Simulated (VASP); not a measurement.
Level of theory: PBEsol GGA, VASP's PBE PAW potentials (set 64) (plane waves; VASP).

The input files of a VASP run:

POSCAR:
```
CrMoO4
4.6358650
  0.6951733927  -0.7188421147   0.0000000000
  0.6951733927   0.7188421147   0.0000000000
  0.0000000000   0.0000000000   0.6282430571
Cr Mo O
1 1 4
direct
  0.0000000000   0.0000000000   0.0000000000
  0.5000000000   0.5000000000   0.5000000000
  0.2041500000   0.2041500000   0.5000000000
  0.7958500000   0.7958500000   0.5000000000
  0.2947900000   0.7052100000   0.0000000000
  0.7052100000   0.2947900000   0.0000000000
```

File KPOINTS:
```
Automatic mesh
0
Gamma
4 4 6
0 0 0
```

### INCAR
```
# general
SYSTEM  = CrMoO4
PREC    = Accurate
ENCUT   = 400
LREAL   = F
LASPH   = T

# electronic loop
EDIFF   = 1E-6
NELM    = 100
ALGO    = Normal
LMAXMIX = 4

# smearing
ISMEAR  = -1
SIGMA   = 0.136

# functional
GGA     = PS

# spin
ISPIN   = 2

# ions
ISIF    = 2

# output
LWAVE   = F
LCHARG  = F
LORBIT  = 11
```

POTCAR, in this order: Cr_pv Mo_sv O (PBE.64 set). Program: vasp_std. The INCAR's line for the spin-polarised start is left out here.

Output

### OUTCAR
```
 ion  position               nearest neighbor table
   1  0.000  0.000  0.000-   3 1.96   4 1.96   3 1.96   4 1.96   5 1.96   6 1.96
   2  0.500  0.500  0.500-   3 1.91   4 1.91   5 2.00   6 2.00   5 2.00   6 2.00
   3  0.204  0.204  0.500-   2 1.91   1 1.96   1 1.96
   4  0.796  0.796  0.500-   2 1.91   1 1.96   1 1.96
   5  0.295  0.705  0.000-   1 1.96   2 2.00   2 2.00
   6  0.705  0.295  0.000-   1 1.96   2 2.00   2 2.00
  LATTYP: Found a base centered orthorhombic cell.
 ALAT       =     6.4454600000
 B/A-ratio  =     1.0340472208
 C/A-ratio  =     0.4518606895
 Subroutine PRICEL returns:
 Original cell was already a primitive cell.
 Subroutine GETGRP returns: Found  8 space group operations
The static configuration has the point symmetry D_2h.
The dynamic configuration has the point symmetry D_2h.
The overall configuration has the point symmetry D_2h.
 Subroutine INISYM returns: Found  8 space group operations
 Subroutine IBZKPT returns following result:
 Found     28 irreducible k-points:

 Following reciprocal coordinates:
            Coordinates               Weight
  0.000000  0.000000  0.000000      1.000000
  0.250000  0.000000  0.000000      4.000000
  0.500000  0.000000  0.000000      2.000000
  0.250000  0.250000  0.000000      2.000000
  0.500000  0.250000  0.000000      4.000000
 -0.250000  0.250000  0.000000      2.000000
  0.500000  0.500000  0.000000      1.000000
  0.000000  0.000000  0.166667      2.000000
  0.250000  0.000000  0.166667      8.000000
  0.500000  0.000000  0.166667      4.000000
  0.250000  0.250000  0.166667      4.000000
  0.500000  0.250000  0.166667      8.000000
 -0.250000  0.250000  0.166667      4.000000
  0.500000  0.500000  0.166667      2.000000
  0.000000  0.000000  0.333333      2.000000
  0.250000  0.000000  0.333333      8.000000
  0.500000  0.000000  0.333333      4.000000
  0.250000  0.250000  0.333333      4.000000
  0.500000  0.250000  0.333333      8.000000
 -0.250000  0.250000  0.333333      4.000000
  0.500000  0.500000  0.333333      2.000000
  0.000000  0.000000  0.500000      1.000000
  0.250000  0.000000  0.500000      4.000000
  0.500000  0.000000  0.500000      2.000000
  0.250000  0.250000  0.500000      2.000000
  0.500000  0.250000  0.500000      4.000000
 -0.250000  0.250000  0.500000      2.000000
  0.500000  0.500000  0.500000      1.000000
   k-points           NKPTS =     28   k-points in BZ     NKDIM =     28   number of bands    NBANDS=     33
   number of dos      NEDOS =    301   number of ions     NIONS =      6
   total plane-waves  NPLWV =  18000
   dimension x,y,z NGX =    30 NGY =   30 NGZ =   20
   dimension x,y,z NGXF=    60 NGYF=   60 NGZF=   40
   ions per type =               1   1   4
   PREC   = accura    normal or accurate (medium, high low for compatibility)
   ISTART =      0    job   : 0-new  1-cont  2-samecut
   ICHARG =      2    charge: 1-file 2-atom 10-const
   ISPIN  =      2    spin polarized calculation?
   LNONCOLLINEAR =      F non collinear calculations
   LSORBIT =      F    spin-orbit coupling
   INIWAV =      1    electr: 0-lowe 1-rand  2-diag
   ENCUT  =  400.0 eV  29.40 Ry    5.42 a.u.   7.56  7.56  4.75*2*pi/ulx,y,z
   NELM   =    100;   NELMIN=  2; NELMDL= -5     # of ELM steps
   EDIFF  = 0.1E-05   stopping-criterion for ELM
   LREAL  =      F    real-space projection
   NLSPLINE    = F    spline interpolate recip. space projectors
   LMAXMIX     =    4 max onsite mixed and CHGCAR
   VOSKOWN=      0    Vosko Wilk Nusair interpolation
   EDIFFG = 0.1E-04   stopping-criterion for IOM
   NSW    =      0    number of steps for IOM
   NBLOCK =      1;   KBLOCK =      1    inner block; outer block
   IBRION =     -1    ionic relax: 0-MD 1-quasi-New 2-CG
...
```

File OSZICAR:
```
       N       E                     dE             d eps       ncg     rms          rms(c)
DAV:   1     0.499535519449E+03    0.49954E+03   -0.24797E+04  3720   0.132E+03
DAV:   2    -0.336787193659E+02   -0.53321E+03   -0.51070E+03  4358   0.434E+02
DAV:   3    -0.656857413509E+02   -0.32007E+02   -0.31547E+02  4234   0.116E+02
DAV:   4    -0.662451647389E+02   -0.55942E+00   -0.55588E+00  4590   0.151E+01
DAV:   5    -0.662559210710E+02   -0.10756E-01   -0.10749E-01  4631   0.197E+00    0.547E+01
DAV:   6    -0.661710818868E+02    0.84839E-01   -0.99992E+01  4445   0.739E+01    0.443E+01
DAV:   7    -0.620373965796E+02    0.41337E+01   -0.58535E+01  4170   0.111E+02    0.336E+01
DAV:   8    -0.553431988267E+02    0.66942E+01   -0.33619E+01  4306   0.272E+01    0.137E+01
DAV:   9    -0.542474621271E+02    0.10957E+01   -0.23322E+00  3989   0.125E+01    0.510E+00
DAV:  10    -0.543881502909E+02   -0.14069E+00   -0.27298E-01  4114   0.320E+00    0.506E+00
DAV:  11    -0.544649280166E+02   -0.76778E-01   -0.22840E-02  4960   0.823E-01    0.544E+00
DAV:  12    -0.543654570125E+02    0.99471E-01   -0.25415E-02  4480   0.102E+00    0.505E+00
DAV:  13    -0.541874270029E+02    0.17803E+00   -0.66802E-01  4593   0.429E+00    0.368E+00
DAV:  14    -0.542151891892E+02   -0.27762E-01   -0.10345E-01  4661   0.185E+00    0.220E+00
DAV:  15    -0.542010816975E+02    0.14107E-01   -0.39217E-02  4744   0.112E+00    0.870E-01
DAV:  16    -0.542085566257E+02   -0.74749E-02   -0.33264E-02  4214   0.932E-01    0.118E+00
DAV:  17    -0.542051007943E+02    0.34558E-02   -0.18680E-02  4697   0.757E-01    0.304E-01
DAV:  18    -0.542071414055E+02   -0.20406E-02   -0.35259E-03  5484   0.260E-01    0.241E-01
DAV:  19    -0.542078111285E+02   -0.66972E-03   -0.16929E-03  5478   0.168E-01    0.183E-01
DAV:  20    -0.542081324574E+02   -0.32133E-03   -0.14173E-03  5540   0.152E-01    0.157E-01
DAV:  21    -0.542083027328E+02   -0.17028E-03   -0.73433E-04  5459   0.108E-01    0.151E-01
DAV:  22    -0.542082896430E+02    0.13090E-04   -0.19441E-04  4192   0.929E-02    0.304E-02
DAV:  23    -0.542082977260E+02   -0.80830E-05   -0.16033E-05  4641   0.229E-02    0.231E-02
DAV:  24    -0.542082992816E+02   -0.15556E-05   -0.41490E-06  3632   0.112E-02    0.141E-02
DAV:  25    -0.542082994344E+02   -0.15281E-06   -0.23903E-06  2679   0.861E-03
   1 F= -.54208299E+02 E0= -.54061491E+02  d E =-.293617E+00  mag=     0.0305
```

File OUTCAR:
```
------------------------ aborting loop because EDIFF is reached ----------------------------------------
  FORCE on cell =-STRESS in cart. coord.  units (eV):
  Direction    XX          YY          ZZ          XY          YZ          ZX
  --------------------------------------------------------------------------------------
  Total       -2.0988298     -5.6235831     -8.6192122      0.0000000      0.0000000      0.0000000
  in kB      -53.7540414   -144.0280276   -220.7503831      0.0000000      0.0000000      0.0000000
  external PRESSURE =    -139.5108173 kB  Pullay stress =       0.0000000 kB
  volume of cell :       62.56
      direct lattice vectors                 reciprocal lattice vectors
     3.222730000 -3.332455000  0.000000000     0.155147965 -0.150039535  0.000000000
     3.222730000  3.332455000  0.000000000     0.155147965  0.150039535  0.000000000
     0.000000000  0.000000000  2.912450000     0.000000000  0.000000000  0.343353534
 POSITION                                       TOTAL-FORCE (eV/Angst)
 -----------------------------------------------------------------------------------
      0.00000      0.00000      0.00000         0.000000      0.000000      0.000000
      3.22273      0.00000      1.45623         0.000000      0.000000      0.000000
      1.31584      0.00000      1.45623        -1.270279      0.000000      0.000000
      5.12962      0.00000      1.45623         1.270279      0.000000      0.000000
      3.22273      1.36771      0.00000         0.000000      0.929664     -0.000000
      3.22273     -1.36771      0.00000         0.000000     -0.929664      0.000000
 -----------------------------------------------------------------------------------
    total drift:                                0.000000      0.000000     -0.000000
  FREE ENERGIE OF THE ION-ELECTRON SYSTEM (eV)
  ---------------------------------------------------
  free  energy   TOTEN  =       -54.2082994344 eV

  energy  without entropy=      -53.9146821262  energy(sigma->0) =      -54.06149078

 total charge

# of ion       s       p       d       tot
------------------------------------------
    1        0.309   6.370   4.057  10.736
    2        2.347   6.324   3.729  12.400
    3        1.590   3.472   0.000   5.062
    4        1.590   3.472   0.000   5.062
    5        1.588   3.463   0.000   5.052
    6        1.588   3.463   0.000   5.052
--------------------------------------------------
tot          9.012  26.565   7.786  43.364

 magnetization (x)

# of ion       s       p       d       tot
------------------------------------------
    1       -0.001   0.001   0.015   0.016
    2        0.000   0.001   0.007   0.008
    3        0.000   0.012   0.000   0.012
    4        0.000   0.012   0.000   0.012
    5       -0.000  -0.008   0.000  -0.008
    6       -0.000  -0.008   0.000  -0.008
--------------------------------------------------
tot         -0.000   0.009   0.023   0.032
```
(Selected blocks of OUTCAR.)

### OUTCAR
```
 val. band max:        6.7647975850   @ k =   0.2500   0.2500   0.1667

 cond. band min:       6.7661329622   @ k =   0.2500   0.0000   0.1667


 Fermi energy:         6.7658840436

 spin component 1

 k-point     1 :       0.0000    0.0000    0.0000
  band No.  band energies     occupation
      1     -55.7536      1.00000
      2     -37.2190      1.00000
      3     -36.9366      1.00000
      4     -36.7497      1.00000
      5     -30.0960      1.00000
      6     -29.8126      1.00000
      7     -29.6806      1.00000
      8     -13.5049      1.00000
      9     -12.3882      1.00000
     10     -11.5910      1.00000
     11     -11.5770      1.00000
     12      -1.5055      1.00000
     13      -1.2206      1.00000
     14      -0.6074      1.00000
     15       0.4561      1.00000
     16       1.1377      1.00000
     17       1.7347      1.00000
     18       2.4093      1.00000
     19       2.7957      1.00000
     20       4.0004      1.00000
     21       4.1123      1.00000
     22       4.1436      1.00000
     23       4.8325      1.00000
     24       5.4551      0.99993
     25       5.6505      0.99973
     26       6.3394      0.95835
     27       6.6208      0.74405
     28       7.0076      0.14464
     29       8.6366      0.00000
     30       9.2434      0.00000
     31      10.3951      0.00000
     32      11.9693      0.00000
     33      12.1505      0.00000

 k-point     2 :       0.2500    0.0000    0.0000
  band No.  band energies     occupation
      1     -55.7535      1.00000
      2     -37.2187      1.00000
      3     -36.9368      1.00000
      4     -36.7499      1.00000
      5     -30.0971      1.00000
      6     -29.8138      1.00000
      7     -29.6807      1.00000
      8     -13.2772      1.00000
      9     -12.3966      1.00000
     10     -11.8830      1.00000
     11     -11.6018      1.00000
     12      -1.1343      1.00000
     13      -0.8930      1.00000
...
```

At this cut-off the stress carries a Pulay error, which pulls relaxed volumes low. The run has a spin-polarised start. The moments collapsed to almost nothing (0.03 μB per cell), so the energy, forces and stress are those of a nearly non-magnetic state. A state with moments on Cr may lie lower. Other spin orders were not tried in this run.

The structure comes from a computed database's CrMoO4 entry; how it stands against other phases isn't given here. The cell was not relaxed at this level. The k-mesh is coarse (spacing up to 0.36 per Å, 2π included), so the numbers may not be converged in it.
